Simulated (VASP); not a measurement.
These are PBEsol GGA, VASP's PBE PAW potentials (set 64) (plane waves; VASP) values and carry that method's errors.

VASP input:

**INCAR**
```
# general
SYSTEM  = EuSe
PREC    = Accurate
ENCUT   = 480   # plane-wave cut-off (eV)
LREAL   = F   # projection in real space or not
LASPH   = T   # aspherical one-centre terms

# electronic loop
EDIFF   = 1E-7   # SCF stop (eV)
NELM    = 100   # most electronic steps
ALGO    = Normal
LMAXMIX = 6

# smearing
ISMEAR  = 0   # Gaussian
SIGMA   = 0.05

# functional
GGA     = PS   # PBEsol

# ions
ISIF    = 2   # forces and stress, cell fixed

# output
LWAVE   = F
LCHARG  = F
```

KPOINTS:
```
Automatic mesh
0
Gamma
8 8 8
0 0 0
```

File POSCAR:
```
EuSe
6.0052750
  0.0000000000   0.4999999725   0.4999999725
  0.4999999725   0.0000000000   0.4999999725
  0.4999999725   0.4999999725   0.0000000000
Eu Se
1 1
Cart
  0.0000000000   0.0000000000   0.0000000000
  0.4999999725   0.4999999725   0.4999999725
```

POTCAR, in this order: Eu_2 Se (PBE.64 set). Program: vasp_std.

The 4f electrons are frozen in the core of the lanthanide potential, so 4f levels, which can set the real gap, and their magnetism are missing.

Q: Predict the energy per atom (σ→0), band gap (on the k-mesh).

A: 
| Property | Value |
|---|---|
| energy per atom (σ→0) | -5.239 eV/atom |
| band gap (on the k-mesh) | 1.50 eV |

OSZICAR:
```
...
DAV:   6    -0.104758601567E+02    0.13540E+00   -0.34846E-01  1017   0.348E+00    0.930E+00
DAV:   7    -0.104831618108E+02   -0.73017E-02   -0.16100E-01  1073   0.260E+00    0.123E+00
DAV:   8    -0.104785908554E+02    0.45710E-02   -0.27482E-02  1033   0.111E+00    0.820E-02
DAV:   9    -0.104787108313E+02   -0.11998E-03   -0.59224E-04   837   0.211E-01    0.641E-02
DAV:  10    -0.104787625682E+02   -0.51737E-04   -0.69536E-05  1022   0.730E-02    0.392E-02
DAV:  11    -0.104787626911E+02   -0.12292E-06   -0.13647E-05  1030   0.237E-02    0.102E-02
DAV:  12    -0.104787626130E+02    0.78173E-07   -0.78609E-07  1057   0.808E-03
   1 F= -.10478763E+02 E0= -.10478763E+02  d E =-.118446E-10
```

The structure comes from a computed database's EuSe entry (Fm-3m); how it stands against other phases isn't given here. It was relaxed first, which changed the volume by -6 %.
